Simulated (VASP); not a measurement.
# A VASP study of MnSi (Brownleeite) (optB86b-vdW + U): structure first, properties next, part 8 of 11

How well does optB86b-vdW + U reproduce what experiment finds for MnSi (Brownleeite)? The cell is relaxed first, and properties follow on it. The start is a cell from a database of measured crystal structures.

VASP 6.6.1; optB86b-vdW, DFT+U (Mn d 4 eV), spin-polarised from a ferromagnetic start; plane waves and PAW (Mn_pv, Si).

Still holding for the runs below: The magnetic state follows from one typed start and may not be the lowest. The k-mesh is coarse for a metal. A U on the itinerant d states of such a compound is hard to justify; it moves the bands at the Fermi level and favours large moments.

So far, moment of the cell, from the last line of the log (μB): step 2 (relaxing cell and atoms (optB86b-vdW + U)) 13.6; step 6 (total and projected DOS (optB86b-vdW + U)) 13.8.

**8. Volume scan with optB86b-vdW + U**

An equation of state needs energies on both sides of the minimum, all on one mesh and cutoff.

Contents of INCAR:

```
SYSTEM = MnSi
PREC = Accurate
ENCUT = 400
EDIFF = 1E-06
NELM = 100
ISMEAR = 0
SIGMA = 0.05
LREAL = .FALSE.
ALGO = Normal
GGA = MK
AGGAC = 0
LUSE_VDW = .TRUE.
PARAM1 = 0.1234
PARAM2 = 1
LASPH = .TRUE.
NBANDS = 55
ISPIN = 2
MAGMOM = 3.754 3.754 3.754 3.754 -0.182 -0.182 -0.182 -0.182
LDAU = .TRUE.
LDAUTYPE = 2
LDAUL = 2 -1
LDAUU = 4 0
LDAUJ = 0 0
LDAUPRINT = 1
LMAXMIX = 4
LORBIT = 11
LWAVE = .FALSE.
LCHARG = .FALSE.
KPAR = 4
ISIF = 2
```

Contents of POSCAR:

```
MnSi
1.0
    4.7894874448      0.0000000000      0.0000000000
    0.0000000000      4.7894874448      0.0000000000
    0.0000000000      0.0000000000      4.7894874448
Mn Si
4 4
Direct
    0.1443272968      0.1443272968      0.1443272968
    0.3556727032      0.8556727032      0.6443272968
    0.6443272968      0.3556727032      0.8556727032
    0.8556727032      0.6443272968      0.3556727032
    0.8441453037      0.8441453037      0.8441453037
    0.6558546963      0.1558546963      0.3441453037
    0.3441453037      0.6558546963      0.1558546963
    0.1558546963      0.3441453037      0.6558546963
```

Contents of KPOINTS:

```
Automatic mesh
0
Gamma
5 5 5
0 0 0
```

Potentials, in the order of the species: Mn_pv and Si (PBE family, release 64).

On the command line:

```sh
$ mpirun -np 4 vasp_std
```

Log:

```text
[... set-up lines as in an earlier step ...]
 entering main loop
       N       E                     dE             d eps       ncg     rms          rms(c)
DAV:   1     0.714907425361E+03    0.71491E+03   -0.30646E+04  2516   0.118E+03
DAV:   2     0.163945331865E+02   -0.69851E+03   -0.65717E+03  2420   0.383E+02
DAV:   3    -0.314061922385E+02   -0.47801E+02   -0.45921E+02  2636   0.112E+02
DAV:   4    -0.325673422784E+02   -0.11612E+01   -0.11541E+01  2812   0.167E+01
DAV:   5    -0.325846438706E+02   -0.17302E-01   -0.17299E-01  2660   0.231E+00    0.281E+01
DAV:   6    -0.337331540969E+02   -0.11485E+01   -0.49271E+01  2620   0.592E+01    0.313E+01
DAV:   7    -0.293618958523E+02    0.43713E+01   -0.14576E+01  2612   0.336E+01    0.105E+01
DAV:   8    -0.296646870977E+02   -0.30279E+00   -0.98276E-01  2886   0.426E+00    0.576E+00
DAV:   9    -0.296438417608E+02    0.20845E-01   -0.26595E-01  2901   0.328E+00    0.388E+00
DAV:  10    -0.296767594317E+02   -0.32918E-01   -0.60747E-02  2678   0.144E+00    0.263E+00
DAV:  11    -0.296924847040E+02   -0.15725E-01   -0.45251E-02  2948   0.132E+00    0.776E-01
DAV:  12    -0.296950961602E+02   -0.26115E-02   -0.66381E-03  2665   0.407E-01    0.351E-01
DAV:  13    -0.296958351100E+02   -0.73895E-03   -0.35423E-04  2690   0.805E-02    0.241E-01
DAV:  14    -0.296962735792E+02   -0.43847E-03   -0.39540E-04  2774   0.137E-01    0.104E-01
DAV:  15    -0.296963780705E+02   -0.10449E-03   -0.26876E-04  2785   0.754E-02    0.484E-02
DAV:  16    -0.296963857370E+02   -0.76665E-05   -0.28440E-05  2886   0.258E-02    0.224E-02
DAV:  17    -0.296963886953E+02   -0.29583E-05   -0.35316E-06  2428   0.104E-02    0.122E-02
DAV:  18    -0.296963912651E+02   -0.25699E-05   -0.12872E-06  1747   0.746E-03    0.320E-03
DAV:  19    -0.296963917748E+02   -0.50969E-06   -0.26369E-07  1448   0.263E-03
   1 F= -.29696392E+02 E0= -.29690141E+02  d E =-.125019E-01  mag=    12.8536
```

The job ended after 46 s (4 MPI ranks of Intel Xeon 6975P-C (Granite Rapids), shared host; peak memory 1.8 GiB).

From OUTCAR (step 8):

```text
   k-points           NKPTS =     11   k-points in BZ     NKDIM =     11   number of bands    NBANDS=     55

   ENCUT  =  400.0 eV  29.40 Ry    5.42 a.u.   7.81  7.81  7.81*2*pi/ulx,y,z

   NELECT =      68.0000    total number of electrons

atom =   1  type =  1  l = 2

 onsite density matrix

spin component  1

  0.8749 -0.0112 -0.0029 -0.0112 -0.0009
 -0.0112  0.8749  0.0022 -0.0112 -0.0021
 -0.0029  0.0022  0.8627  0.0007  0.0000
 -0.0112 -0.0112  0.0007  0.8749  0.0030
 -0.0009 -0.0021  0.0000  0.0030  0.8627

spin component  2

  0.1462  0.0020 -0.0057  0.0020  0.0141
  0.0020  0.1462 -0.0094  0.0020 -0.0120
 -0.0057 -0.0094  0.1609  0.0151  0.0000
  0.0020  0.0020  0.0151  0.1462 -0.0021
  0.0141 -0.0120  0.0000 -0.0021  0.1609

 occupancies and eigenvectors

  o =  0.1321  v =  0.0000  0.0000  0.0000  0.0000  0.0000  0.1666 -0.6587 -0.4400  0.4921 -0.3204      0.0000  0.0000  0.0000  0.0000  0.0000  0.0000  0.0000  0.0000  0.0000  0.0000
  o =  0.1321  v =  0.0000  0.0000  0.0000  0.0000  0.0000  0.6644 -0.1879  0.3204 -0.4764 -0.4400      0.0000  0.0000  0.0000  0.0000  0.0000  0.0000  0.0000  0.0000  0.0000  0.0000
  o =  0.1502  v =  0.0000  0.0000  0.0000  0.0000  0.0000 -0.5774 -0.5774 -0.0000 -0.5774 -0.0000      0.0000  0.0000  0.0000  0.0000  0.0000  0.0000  0.0000  0.0000  0.0000  0.0000
  o =  0.1730  v =  0.0000  0.0000  0.0000  0.0000  0.0000 -0.1834 -0.2589  0.8382  0.4423 -0.0348      0.0000  0.0000  0.0000  0.0000  0.0000  0.0000  0.0000  0.0000  0.0000  0.0000
  o =  0.1730  v =  0.0000  0.0000  0.0000  0.0000  0.0000 -0.4048  0.3612 -0.0348  0.0436 -0.8382      0.0000  0.0000  0.0000  0.0000  0.0000  0.0000  0.0000  0.0000  0.0000  0.0000
  o =  0.8524  v =  0.5774  0.5774 -0.0000  0.5774  0.0000  0.0000  0.0000  0.0000  0.0000  0.0000      0.0000  0.0000  0.0000  0.0000  0.0000  0.0000  0.0000  0.0000  0.0000  0.0000
  o =  0.8622  v =  0.1052 -0.1121  0.9464  0.0069 -0.2840  0.0000  0.0000  0.0000  0.0000  0.0000      0.0000  0.0000  0.0000  0.0000  0.0000  0.0000  0.0000  0.0000  0.0000  0.0000
  o =  0.8622  v =  0.0688  0.0567  0.2840 -0.1255  0.9464  0.0000  0.0000  0.0000  0.0000  0.0000      0.0000  0.0000  0.0000  0.0000  0.0000  0.0000  0.0000  0.0000  0.0000  0.0000
  o =  0.8867  v = -0.5503 -0.2358  0.0688  0.7861  0.1377  0.0000  0.0000  0.0000  0.0000  0.0000      0.0000  0.0000  0.0000  0.0000  0.0000  0.0000  0.0000  0.0000  0.0000  0.0000
  o =  0.8867  v = -0.5899  0.7716  0.1377 -0.1816 -0.0688  0.0000  0.0000  0.0000  0.0000  0.0000      0.0000  0.0000  0.0000  0.0000  0.0000  0.0000  0.0000  0.0000  0.0000  0.0000

atom =   2  type =  1  l = 2

 onsite density matrix

spin component  1

  0.8749  0.0112 -0.0029  0.0112 -0.0009
  0.0112  0.8749 -0.0022 -0.0112  0.0021
 -0.0029 -0.0022  0.8627 -0.0007  0.0000
  0.0112 -0.0112 -0.0007  0.8749 -0.0030
 -0.0009  0.0021  0.0000 -0.0030  0.8627

spin component  2

  0.1462 -0.0020 -0.0057 -0.0020  0.0141
 -0.0020  0.1462  0.0094  0.0020  0.0120
 -0.0057  0.0094  0.1609 -0.0151 -0.0000
 -0.0020  0.0020 -0.0151  0.1462  0.0021
  0.0141  0.0120 -0.0000  0.0021  0.1609

 occupancies and eigenvectors

  o =  0.1321  v =  0.0000  0.0000  0.0000  0.0000  0.0000 -0.5110 -0.6505  0.1840  0.1395  0.5123      0.0000  0.0000  0.0000  0.0000  0.0000  0.0000  0.0000  0.0000  0.0000  0.0000
  o =  0.1321  v =  0.0000  0.0000  0.0000  0.0000  0.0000 -0.4561  0.2145 -0.5123 -0.6706  0.1840      0.0000  0.0000  0.0000  0.0000  0.0000  0.0000  0.0000  0.0000  0.0000  0.0000
  o =  0.1502  v =  0.0000  0.0000  0.0000  0.0000  0.0000  0.5774 -0.5774 -0.0000 -0.5774 -0.0000      0.0000  0.0000  0.0000  0.0000  0.0000  0.0000  0.0000  0.0000  0.0000  0.0000
  o =  0.1730  v =  0.0000  0.0000  0.0000  0.0000  0.0000  0.0660 -0.3476 -0.8159  0.4136 -0.1952      0.0000  0.0000  0.0000  0.0000  0.0000  0.0000  0.0000  0.0000  0.0000  0.0000
[...]
o =  0.1321  v =  0.0000  0.0000  0.0000  0.0000  0.0000 -0.4493 -0.2231  0.5146 -0.6724 -0.1772      0.0000  0.0000  0.0000  0.0000  0.0000  0.0000  0.0000  0.0000  0.0000  0.0000
  o =  0.1502  v =  0.0000  0.0000  0.0000  0.0000  0.0000  0.5774  0.5774 -0.0000 -0.5774  0.0000      0.0000  0.0000  0.0000  0.0000  0.0000  0.0000  0.0000  0.0000  0.0000  0.0000
  o =  0.1730  v =  0.0000  0.0000  0.0000  0.0000  0.0000 -0.4161  0.3433 -0.0207 -0.0727  0.8386      0.0000  0.0000  0.0000  0.0000  0.0000  0.0000  0.0000  0.0000  0.0000  0.0000
  o =  0.1730  v =  0.0000  0.0000  0.0000  0.0000  0.0000  0.1562  0.2822  0.8386  0.4384  0.0207      0.0000  0.0000  0.0000  0.0000  0.0000  0.0000  0.0000  0.0000  0.0000  0.0000
  o =  0.8524  v =  0.5774  0.5774 -0.0000 -0.5774 -0.0000  0.0000  0.0000  0.0000  0.0000  0.0000      0.0000  0.0000  0.0000  0.0000  0.0000  0.0000  0.0000  0.0000  0.0000  0.0000
  o =  0.8622  v = -0.0318 -0.0894 -0.0309 -0.1212  0.9876  0.0000  0.0000  0.0000  0.0000  0.0000      0.0000  0.0000  0.0000  0.0000  0.0000  0.0000  0.0000  0.0000  0.0000  0.0000
  o =  0.8622  v =  0.1216 -0.0884 -0.9876  0.0332 -0.0309  0.0000  0.0000  0.0000  0.0000  0.0000      0.0000  0.0000  0.0000  0.0000  0.0000  0.0000  0.0000  0.0000  0.0000  0.0000
  o =  0.8867  v =  0.1369  0.6201 -0.0180  0.7570  0.1529  0.0000  0.0000  0.0000  0.0000  0.0000      0.0000  0.0000  0.0000  0.0000  0.0000  0.0000  0.0000  0.0000  0.0000  0.0000
  o =  0.8867  v = -0.7951  0.5161 -0.1529 -0.2790 -0.0180  0.0000  0.0000  0.0000  0.0000  0.0000      0.0000  0.0000  0.0000  0.0000  0.0000  0.0000  0.0000  0.0000  0.0000  0.0000

 E-fermi :   9.5497

 spin component 1
 k-point     1 :       0.0000    0.0000    0.0000
  band No.  band energies     occupation
    ...
     35       6.6848      1.00000
     36       6.6848      1.00000
     37       7.3406      1.00000
     38       7.3406      1.00000
     39       7.3406      1.00000
     40      10.2204      0.00000
     41      10.2204      0.00000
     42      10.2204      0.00000
     43      10.9894      0.00000
     44      10.9894      0.00000
    ...

 k-point     2 :       0.2000    0.0000    0.0000
  band No.  band energies     occupation
    ...
     37       7.2560      1.00000
     38       7.3048      1.00000
     39       8.5854      1.00000
     40       9.2296      1.00000
     41       9.5424      0.58237
     42       9.9450      0.00000
     43      10.2046      0.00000
     44      11.4609      0.00000
     45      11.9580      0.00000
     46      12.0351      0.00000
    ...

Total vdW correction in eV:     10.3723482

  Total        2.9072724      2.9072724      2.9072724      0.0000000      0.0000000      0.0000000
  in kB       42.3964209     42.3964209     42.3964209      0.0000000      0.0000000      0.0000000
  external PRESSURE =      42.3964209 kB  Pullay stress =       0.0000000 kB

 POSITION                                       TOTAL-FORCE (eV/Angst)
 -----------------------------------------------------------------------------------
      0.69125      0.69125      0.69125        -0.014106     -0.014106     -0.014106
      1.70349      4.09823      3.08600         0.014106      0.014106     -0.014106
      3.08600      1.70349      4.09823        -0.014106      0.014106      0.014106
      4.09823      3.08600      1.70349         0.014106     -0.014106      0.014106
      4.04302      4.04302      4.04302         0.015171      0.015171      0.015171
      3.14121      0.74646      1.64828        -0.015171     -0.015171      0.015171
      1.64828      3.14121      0.74646         0.015171     -0.015171     -0.015171
      0.74646      1.64828      3.14121        -0.015171      0.015171     -0.015171
 -----------------------------------------------------------------------------------
    total drift:                               -0.000002     -0.000002     -0.000000

  FREE ENERGIE OF THE ION-ELECTRON SYSTEM (eV)
  ---------------------------------------------------
  free  energy   TOTEN  =       -29.6963917748 eV

  energy  without entropy=      -29.6838899202  energy(sigma->0) =      -29.69014085

Total vdW correction in eV:     10.3723638

 magnetization (x)
# of ion       s       p       d       tot
------------------------------------------
    1        0.001  -0.002   3.583   3.582
    2        0.001  -0.002   3.583   3.582
    3        0.001  -0.002   3.583   3.582
    4        0.001  -0.002   3.583   3.582
    5       -0.028  -0.156   0.000  -0.184
    6       -0.028  -0.156   0.000  -0.184
    7       -0.028  -0.156   0.000  -0.184
    8       -0.028  -0.156   0.000  -0.184
--------------------------------------------------
tot         -0.107  -0.633  14.333  13.593

[... 4 parts as in an earlier step ...]

[... 16 further parts left out ...]
```

The scan keeps the cell's shape and the fractional positions fixed.

This step gave:

```yaml
scf_cycles: 19
irreducible_k_points: 11
free_energy_toten: -29.70 eV
energy_at_zero_smearing: -29.69 eV
fermi_energy: 9.550 eV
pressure: 4.240 GPa
moment_of_the_cell_from_the_last_line_of_the_log: 12.85 μB
```

Spin moment in the PAW sphere by atom:

```tsv
atom	spin moment in the PAW sphere (μB)
Mn1	3.58
Mn2	3.58
Mn3	3.58
Mn4	3.58
Si5	-0.18
Si6	-0.18
Si7	-0.18
Si8	-0.18
```

The pressure here is 4.24 GPa.

[end of part 8 of 11]

[Lines on the potential files, build, host, timing and source positions are cut from VASP's logs without a mark.]

[Logs are printed without paths, hosts, clocks, repeated set-up lines and the standing remarks that a program may print on its own settings, such as how far it seeks lower states.]

[Hosts, paths, dates, database ids (printed as entryN), source tags and the programs' standing remarks are cut or masked in the printed files.]

[A measured line is paired with the nearest computed mode of its activity, which favours agreement.]

[In band tables of VASP the shares of atoms and orbitals are scaled to a sum of 1 inside the atoms' spheres.]
